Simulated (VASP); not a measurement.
Computed with PBE GGA, VASP's PBE PAW potentials (set 64) (plane waves; VASP 6.6.1).

A VASP calculation is set up with these files.

KPOINTS:
```
Automatic mesh
0
Monkhorst-Pack
3 3 1
0 0 0
```

**INCAR**
```
ALGO=Fast
EDIFF=1E-5
EDIFFG=-0.03
ENCUT=400
GGA=PE
IBRION=2
ISIF=2
ISMEAR=1
ISYM=0
LASPH=T
LCHARG=F
LMAXMIX=4
LREAL=Auto
LWAVE=F
NELM=100
NELMIN=4
NSW=60
PREC=Normal
SIGMA=0.1
SYSTEM=Cu36Ru
```

File POSCAR:
```
Cu36Ru
1
    7.7035817055    -0.0000000000     0.0000000000
    3.8517908527     6.6714973592    -0.0000000000
    0.0000000000     0.0000000000    20.3733409520
Cu Ru
36 1
Direct
  0.0000000000   0.0000000000   0.3456330000
  0.3333330000   0.0000000000   0.3456330000
  0.6666670000   0.0000000000   0.3456330000
  0.0000000000   0.3333330000   0.3456330000
  0.3333330000   0.3333330000   0.3456330000
  0.6666670000   0.3333330000   0.3456330000
  0.0000000000   0.6666670000   0.3456330000
  0.3333330000   0.6666670000   0.3456330000
  0.6666670000   0.6666670000   0.3456330000
  0.1111110000   0.1111110000   0.4485440000
  0.4444440000   0.1111110000   0.4485440000
  0.7777780000   0.1111110000   0.4485440000
  0.1111110000   0.4444440000   0.4485440000
  0.4444440000   0.4444440000   0.4485440000
  0.7777780000   0.4444440000   0.4485440000
  0.1111110000   0.7777780000   0.4485440000
  0.4444440000   0.7777780000   0.4485440000
  0.7777780000   0.7777780000   0.4485440000
 -0.1111110000   0.2222220000   0.5514560000
  0.2222220000   0.2222220000   0.5514560000
  0.5555560000   0.2222220000   0.5514560000
 -0.1111110000   0.5555560000   0.5514560000
  0.2222220000   0.5555560000   0.5514560000
  0.5555560000   0.5555560000   0.5514560000
 -0.1111110000   0.8888890000   0.5514560000
  0.2222220000   0.8888890000   0.5514560000
  0.5555560000   0.8888890000   0.5514560000
  0.0000000000   0.0000000000   0.6543670000
  0.3333330000   0.0000000000   0.6543670000
  0.6666670000   0.0000000000   0.6543670000
  0.0000000000   0.3333330000   0.6543670000
  0.3333330000   0.3333330000   0.6543670000
  0.6666670000   0.3333330000   0.6543670000
  0.0000000000   0.6666670000   0.6543670000
  0.3333330000   0.6666670000   0.6543670000
  0.6666670000   0.6666670000   0.6543670000
  0.4444440000   0.4444440000   0.7394720000
```

POTCAR, in this order: Cu Ru (PBE.64 set). Program: vasp_std.

Output

**OSZICAR**
```
...
RMM:   9    -0.131772772900E+03    0.11165E-04   -0.24377E-05  1504   0.185E-02    0.201E-02
RMM:  10    -0.131772768189E+03    0.47104E-05   -0.11385E-05  1414   0.131E-02
   5 F= -.13177277E+03 E0= -.13176311E+03  d E =-.294918E-01
       N       E                     dE             d eps       ncg     rms          rms(c)
DAV:   1    -0.131771474270E+03    0.12986E-02   -0.11418E+00  2584   0.228E+00    0.106E-01
RMM:   2    -0.131775628325E+03   -0.41541E-02   -0.14760E-02  2433   0.585E-01    0.545E-01
RMM:   3    -0.131773497703E+03    0.21306E-02   -0.78854E-03  3212   0.261E-01    0.705E-02
RMM:   4    -0.131773504966E+03   -0.72630E-05   -0.70833E-04  2784   0.846E-02    0.585E-02
RMM:   5    -0.131773487766E+03    0.17200E-04   -0.17104E-04  2400   0.433E-02    0.484E-02
RMM:   6    -0.131773454808E+03    0.32958E-04   -0.96546E-05  2389   0.415E-02    0.295E-02
RMM:   7    -0.131773448277E+03    0.65302E-05   -0.10379E-04  2430   0.444E-02    0.124E-02
RMM:   8    -0.131773449250E+03   -0.97284E-06   -0.31470E-05  1558   0.208E-02
   6 F= -.13177345E+03 E0= -.13176379E+03  d E =-.301729E-01
       N       E                     dE             d eps       ncg     rms          rms(c)
DAV:   1    -0.131773876981E+03   -0.42870E-03   -0.19982E+00  2576   0.303E+00    0.153E-01
RMM:   2    -0.131784867666E+03   -0.10991E-01   -0.27566E-02  2449   0.756E-01    0.937E-01
RMM:   3    -0.131777454866E+03    0.74128E-02   -0.14966E-02  3312   0.361E-01    0.855E-02
RMM:   4    -0.131777486138E+03   -0.31272E-04   -0.10992E-03  3002   0.893E-02    0.703E-02
RMM:   5    -0.131777462747E+03    0.23390E-04   -0.22241E-04  2472   0.565E-02    0.640E-02
RMM:   6    -0.131777390458E+03    0.72290E-04   -0.12573E-04  2424   0.481E-02    0.297E-02
RMM:   7    -0.131777385397E+03    0.50611E-05   -0.13890E-04  2508   0.484E-02    0.140E-02
RMM:   8    -0.131777388750E+03   -0.33538E-05   -0.65318E-05  2119   0.250E-02
   7 F= -.13177739E+03 E0= -.13176777E+03  d E =-.393950E-02
       N       E                     dE             d eps       ncg     rms          rms(c)
DAV:   1    -0.131773198303E+03    0.41871E-02   -0.43925E+00  2560   0.450E+00    0.228E-01
RMM:   2    -0.131796975699E+03   -0.23777E-01   -0.61536E-02  2456   0.112E+00    0.136E+00
RMM:   3    -0.131781127797E+03    0.15848E-01   -0.33092E-02  3316   0.538E-01    0.126E-01
RMM:   4    -0.131781170382E+03   -0.42585E-04   -0.23989E-03  2904   0.136E-01    0.101E-01
RMM:   5    -0.131781119028E+03    0.51354E-04   -0.49811E-04  2518   0.864E-02    0.915E-02
RMM:   6    -0.131780979791E+03    0.13924E-03   -0.26162E-04  2466   0.709E-02    0.480E-02
RMM:   7    -0.131780959223E+03    0.20568E-04   -0.30593E-04  2529   0.706E-02    0.209E-02
RMM:   8    -0.131780966174E+03   -0.69514E-05   -0.15094E-04  2639   0.375E-02    0.137E-02
RMM:   9    -0.131780964959E+03    0.12153E-05   -0.12274E-05  1439   0.121E-02
   8 F= -.13178096E+03 E0= -.13177140E+03  d E =-.751571E-02
       N       E                     dE             d eps       ncg     rms          rms(c)
DAV:   1    -0.131748247359E+03    0.32719E-01   -0.17579E+01  2550   0.902E+00    0.470E-01
RMM:   2    -0.131841489732E+03   -0.93242E-01   -0.25999E-01  2460   0.226E+00    0.259E+00
RMM:   3    -0.131781007229E+03    0.60483E-01   -0.13778E-01  3313   0.111E+00    0.284E-01
RMM:   4    -0.131780810424E+03    0.19680E-03   -0.10320E-02  2663   0.314E-01    0.211E-01
RMM:   5    -0.131780548804E+03    0.26162E-03   -0.23129E-03  2615   0.181E-01    0.186E-01
RMM:   6    -0.131780040541E+03    0.50826E-03   -0.11849E-03  2455   0.151E-01    0.116E-01
RMM:   7    -0.131779876846E+03    0.16370E-03   -0.14357E-03  2577   0.145E-01    0.493E-02
RMM:   8    -0.131779894399E+03   -0.17553E-04   -0.67230E-04  3036   0.819E-02    0.258E-02
RMM:   9    -0.131779889539E+03    0.48596E-05   -0.73087E-05  1873   0.220E-02
   9 F= -.13177989E+03 E0= -.13177048E+03  d E =-.644029E-02
       N       E                     dE             d eps       ncg     rms          rms(c)
DAV:   1    -0.131768969888E+03    0.10925E-01   -0.72000E+00  2554   0.576E+00    0.288E-01
RMM:   2    -0.131806626165E+03   -0.37656E-01   -0.10170E-01  2439   0.150E+00    0.177E+00
RMM:   3    -0.131782498526E+03    0.24128E-01   -0.57543E-02  3409   0.713E-01    0.201E-01
RMM:   4    -0.131782330523E+03    0.16800E-03   -0.33706E-03  2655   0.180E-01    0.143E-01
RMM:   5    -0.131782232987E+03    0.97536E-04   -0.91591E-04  2808   0.101E-01    0.132E-01
RMM:   6    -0.131781954852E+03    0.27813E-03   -0.43088E-04  2459   0.903E-02    0.785E-02
RMM:   7    -0.131781855882E+03    0.98970E-04   -0.64471E-04  2659   0.100E-01    0.287E-02
RMM:   8    -0.131781869094E+03   -0.13212E-04   -0.26688E-04  2827   0.542E-02    0.184E-02
RMM:   9    -0.131781869562E+03   -0.46835E-06   -0.45660E-05  1703   0.175E-02
  10 F= -.13178187E+03 E0= -.13177236E+03  d E =-.842031E-02
       N       E                     dE             d eps       ncg     rms          rms(c)
DAV:   1    -0.131777803433E+03    0.40657E-02   -0.44711E+00  2558   0.460E+00    0.192E-01
RMM:   2    -0.131787400429E+03   -0.95970E-02   -0.50475E-02  2432   0.109E+00    0.721E-01
RMM:   3    -0.131784871475E+03    0.25290E-02   -0.26611E-02  3059   0.514E-01    0.135E-01
RMM:   4    -0.131784861923E+03    0.95514E-05   -0.28192E-03  2711   0.186E-01    0.109E-01
RMM:   5    -0.131784793604E+03    0.68319E-04   -0.64960E-04  2579   0.934E-02    0.885E-02
RMM:   6    -0.131784678414E+03    0.11519E-03   -0.31616E-04  2456   0.742E-02    0.598E-02
RMM:   7    -0.131784654204E+03    0.24210E-04   -0.39047E-04  2613   0.776E-02    0.293E-02
RMM:   8    -0.131784648225E+03    0.59793E-05   -0.10495E-04  2333   0.376E-02    0.154E-02
RMM:   9    -0.131784645533E+03    0.26922E-05   -0.21747E-05  1485   0.167E-02
  11 F= -.13178465E+03 E0= -.13177539E+03  d E =-.277597E-02
       N       E                     dE             d eps       ncg     rms          rms(c)
DAV:   1    -0.131784533872E+03    0.11435E-03   -0.15347E-01  2600   0.852E-01    0.355E-02
RMM:   2    -0.131784829518E+03   -0.29565E-03   -0.17213E-03  2430   0.203E-01    0.121E-01
RMM:   3    -0.131784776681E+03    0.52837E-04   -0.89372E-04  2915   0.954E-02    0.278E-02
RMM:   4    -0.131784778778E+03   -0.20966E-05   -0.12510E-04  2325   0.434E-02    0.216E-02
RMM:   5    -0.131784775618E+03    0.31597E-05   -0.19141E-05  1414   0.188E-02
  12 F= -.13178478E+03 E0= -.13177556E+03  d E =-.290606E-02
       N       E                     dE             d eps       ncg     rms          rms(c)
DAV:   1    -0.131780870382E+03    0.39084E-02   -0.29163E+00  2534   0.362E+00    0.202E-01
RMM:   2    -0.131796008496E+03   -0.15138E-01   -0.40695E-02  2442   0.934E-01    0.108E+00
RMM:   3    -0.131786372173E+03    0.96363E-02   -0.23562E-02  3416   0.439E-01    0.109E-01
RMM:   4    -0.131786389445E+03   -0.17272E-04   -0.14721E-03  3125   0.884E-02    0.866E-02
RMM:   5    -0.131786351532E+03    0.37914E-04   -0.30846E-04  2496   0.719E-02    0.716E-02
RMM:   6    -0.131786270631E+03    0.80901E-04   -0.24409E-04  2447   0.741E-02    0.338E-02
RMM:   7    -0.131786262331E+03    0.82997E-05   -0.13473E-04  2402   0.525E-02    0.143E-02
RMM:   8    -0.131786265959E+03   -0.36275E-05   -0.75927E-05  2285   0.281E-02
  13 F= -.13178627E+03 E0= -.13177715E+03  d E =-.149034E-02
       N       E                     dE             d eps       ncg     rms          rms(c)
DAV:   1    -0.131786254193E+03    0.81386E-05   -0.52107E-03  2632   0.153E-01    0.998E-03
RMM:   2    -0.131786266538E+03   -0.12345E-04   -0.70440E-05  2276   0.406E-02    0.293E-02
RMM:   3    -0.131786261691E+03    0.48466E-05   -0.34145E-05  1390   0.187E-02    0.797E-03
RMM:   4    -0.131786260938E+03    0.75358E-06   -0.64880E-06  1281   0.136E-02
  14 F= -.13178626E+03 E0= -.13177714E+03  d E =-.148532E-02
```

**OUTCAR**
```
------------------------ aborting loop because EDIFF is reached ----------------------------------------
  FORCE on cell =-STRESS in cart. coord.  units (eV):
  Direction    XX          YY          ZZ          XY          YZ          ZX
  --------------------------------------------------------------------------------------
  Total       -9.9425486     -9.9766728     -2.2851685      0.0295864      0.0123107      0.0213445
  in kB      -15.2135315    -15.2657465     -3.4966370      0.0452714      0.0188372      0.0326601
  external PRESSURE =     -11.3253050 kB  Pullay stress =       0.0000000 kB
  volume of cell :     1047.08
      direct lattice vectors                 reciprocal lattice vectors
     7.703581706  0.000000000  0.000000000     0.129809748 -0.074945694  0.000000000
     3.851790853  6.671497359  0.000000000     0.000000000  0.149891388  0.000000000
     0.000000000  0.000000000 20.373340952     0.000000000  0.000000000  0.049083751
 POSITION                                       TOTAL-FORCE (eV/Angst)
 -----------------------------------------------------------------------------------
     11.55438      6.67093      7.05275        -0.001785     -0.001030     -0.003530
      6.42233      6.67106      7.05105         0.003105     -0.001516     -0.001487
      8.98676      6.67071      7.06560         0.000462      0.001228      0.007623
      8.98847      2.22638      7.05105         0.000240      0.003448     -0.001487
      3.85338      2.22475      7.06025         0.004730      0.002731      0.013097
      6.41856      2.22554      7.06060        -0.003631      0.003995      0.010449
     10.27039      4.44741      7.06560         0.001295     -0.000215      0.007623
      5.13665      4.44586      7.06060         0.001644     -0.005142      0.010449
      7.70492      4.44844      7.06426         0.000671      0.000386      0.008776
      1.28534      0.74209      9.10144        -0.000278     -0.000161     -0.007512
      3.85467      0.73635      9.14029        -0.013990     -0.003117     -0.003593
      6.41688      0.73689      9.13947         0.017722     -0.002374     -0.002398
      2.56504      2.97006      9.14029        -0.009693     -0.010556     -0.003595
      5.13592      2.96523      9.13679         0.001065      0.000615      0.004707
      7.70743      2.97126      9.13950         0.012255     -0.011379     -0.004557
      3.84661      5.18874      9.13947         0.006803      0.016534     -0.002398
      6.42690      5.18920      9.13950        -0.003726      0.016304     -0.004556
      8.98751      5.18894      9.15563         0.002164      0.001249      0.012158
      7.71171      1.47887     11.20064        -0.003927      0.002306     -0.007907
      2.56054      1.47833     11.20145        -0.000144     -0.000085     -0.010452
      5.13505      1.47850     11.22487         0.003197     -0.005397     -0.014307
      8.98802      3.71565     11.26644         0.000258      0.005573     -0.001203
      3.84794      3.70784     11.22487        -0.003075      0.005469     -0.014308
      6.42410      3.70896     11.22401         0.003796      0.002194     -0.011938
     10.26447      5.92619     11.26583        -0.003472     -0.002006     -0.002809
      5.13659      5.93910     11.20064         0.000035     -0.004557     -0.007904
      7.71186      5.92603     11.26644         0.004954     -0.002563     -0.001204
      0.00768      0.00443     13.29531        -0.004221     -0.002439      0.014839
      2.56056      0.00380     13.29638        -0.000829     -0.003226      0.013831
      5.13486      0.01833     13.37743        -0.001810      0.000238      0.014285
      1.28357      2.21561     13.29638        -0.003206      0.000895      0.013832
      3.77362      2.17870     13.28620        -0.003802     -0.002197     -0.024375
      6.49457      2.17918     13.28601         0.002193     -0.003966     -0.023817
      2.58331      4.43776     13.37743        -0.000698     -0.001687      0.014287
      5.13451      4.53488     13.28601        -0.002336      0.003893     -0.023828
      7.68393      4.43632     13.37790         0.000784      0.000453      0.012805
      5.13337      2.96376     15.06726        -0.006751     -0.003895      0.020402
 -----------------------------------------------------------------------------------
    total drift:                               -0.028816     -0.016628     -0.055186
  FREE ENERGIE OF THE ION-ELECTRON SYSTEM (eV)
  ---------------------------------------------------
  free  energy   TOTEN  =      -131.7862609378 eV

  energy  without entropy=     -131.7588987660  energy(sigma->0) =     -131.77714021

 reached required accuracy - stopping structural energy minimisation
```
(Selected blocks of OUTCAR.)

**CONTCAR**
```
Cu36Ru
   1.00000000000000
     7.7035817055000004    0.0000000000000000    0.0000000000000000
     3.8517908527000002    6.6714973592000000    0.0000000000000000
     0.0000000000000000    0.0000000000000000   20.3733409519999995
  Cu              Ru
    36     1
Direct
     0.9999145071674577    0.9999144609787211    0.3461753751893021
     0.3337145067689025    0.9999338743887655    0.3460917510528152
     0.6666286728832699    0.9998818967516413    0.3468063463372996
     0.9999339114984840    0.3337144632255248    0.3460917501302316
     0.3334704869444806    0.3334704377728070    0.3465433815968540
     0.6663968255476272    0.3335889805807114    0.3465609718736187
     0.9998819280609594    0.6666286411381153    0.3468063524921458
     0.3335890195750429    0.6663967923820402    0.3465609765757078
     0.6667827810800703    0.6667827746230335    0.3467402459129931
     0.1112331878082400    0.1112331878603565    0.4467330543851710
     0.4451871182375324    0.1103732168738880    0.4486398820949157
     0.7777467148039418    0.1104535213706981    0.4485996162793541
     0.1103732599585428    0.4451870614574404    0.4486398924195756
     0.4444619639854754    0.4444619134808889    0.4484677563902156
     0.7778159344890364    0.4453664718439577    0.4486007906131900
     0.1104535729795361    0.7777466918034261    0.4485996174736510
     0.4453665241572708    0.7778158708583816    0.4486007884342879
     0.7777779405104119    0.7777779135404645    0.4493925948637836
     0.8902204441149466    0.2216697764187125    0.5497694608904287
     0.2215883256566440    0.2215883374532163    0.5498089552909676
     0.5557726245422415    0.2216141506072307    0.5509589285117708
     0.8882606453762777    0.5569438265720311    0.5529990611954935
     0.2216141943075420    0.5557725630796025    0.5509589220048885
     0.5559407091956300    0.5559406152076340    0.5509162975490216
     0.8882853876402510    0.8882853738649102    0.5529693283459134
     0.2216697397033451    0.8902205172972437    0.5497694302535007
     0.5569438667239914    0.8882606221450108    0.5529990765977291
     0.0006643007075908    0.0006643612961046    0.6525837802548307
     0.3321011637668391    0.0005698093332592    0.6526363353631113
     0.6651814028364037    0.0027478064712764    0.6566144705572520
     0.0005697699003848    0.3321011533324692    0.6526363335855885
     0.3265684702977354    0.3265684946053171    0.6521363736553234
     0.6797388540940994    0.3266402162780418    0.6521272770621669
     0.0027478645802248    0.6651813654493379    0.6566144714929957
     0.3266401978289393    0.6797388944361695    0.6521272215066898
     0.6649664115930023    0.6649663962111801    0.6566377340760629
     0.4442407706776258    0.4442415490103879    0.7395573976911515
```

**OUTCAR**
```
 val. band max:        0.6096750974   @ k =   0.3333   0.3333   0.0000

 cond. band min:       0.6501678080   @ k =  -0.3333   0.3333   0.0000


 Fermi energy:         0.6326110490

 k-point     1 :       0.0000    0.0000    0.0000
  band No.  band energies     occupation
      1      -8.1589      2.00000
      2      -6.8815      2.00000
      3      -5.2422      2.00000
      4      -5.1813      2.00000
      5      -5.1790      2.00000
      6      -5.1658      2.00000
      7      -5.1372      2.00000
      8      -5.1359      2.00000
      9      -5.1325      2.00000
     10      -4.4279      2.00000
     11      -4.4265      2.00000
     12      -4.4160      2.00000
     13      -4.3761      2.00000
     14      -4.3745      2.00000
     15      -4.3737      2.00000
     16      -4.3509      2.00000
     17      -3.7338      2.00000
     18      -3.7336      2.00000
     19      -3.7255      2.00000
     20      -3.6764      2.00000
     21      -3.6759      2.00000
     22      -3.6585      2.00000
     23      -3.4146      2.00000
     24      -3.4068      2.00000
     25      -3.4059      2.00000
     26      -3.3840      2.00000
     27      -3.3802      2.00000
     28      -3.3798      2.00000
     29      -3.2400      2.00000
     30      -3.2392      2.00000
     31      -3.2363      2.00000
     32      -3.2160      2.00000
     33      -3.2042      2.00000
     34      -3.1928      2.00000
     35      -3.1920      2.00000
     36      -3.1815      2.00000
     37      -3.1813      2.00000
     38      -3.1480      2.00000
     39      -3.1479      2.00000
     40      -3.1179      2.00000
     41      -3.1160      2.00000
     42      -3.0730      2.00000
     43      -3.0729      2.00000
     44      -3.0493      2.00000
     45      -2.9919      2.00000
     46      -2.9916      2.00000
     47      -2.9347      2.00000
     48      -2.9086      2.00000
     49      -2.9082      2.00000
     50      -2.8825      2.00000
     51      -2.8825      2.00000
...
```

The cell holds a wide vacuum, so values per volume refer to the whole cell.

The cell is a thin slab with vacuum, built from Cu (fcc): Ru adatom in an fcc hollow site of the close-packed face, run without spin polarisation.
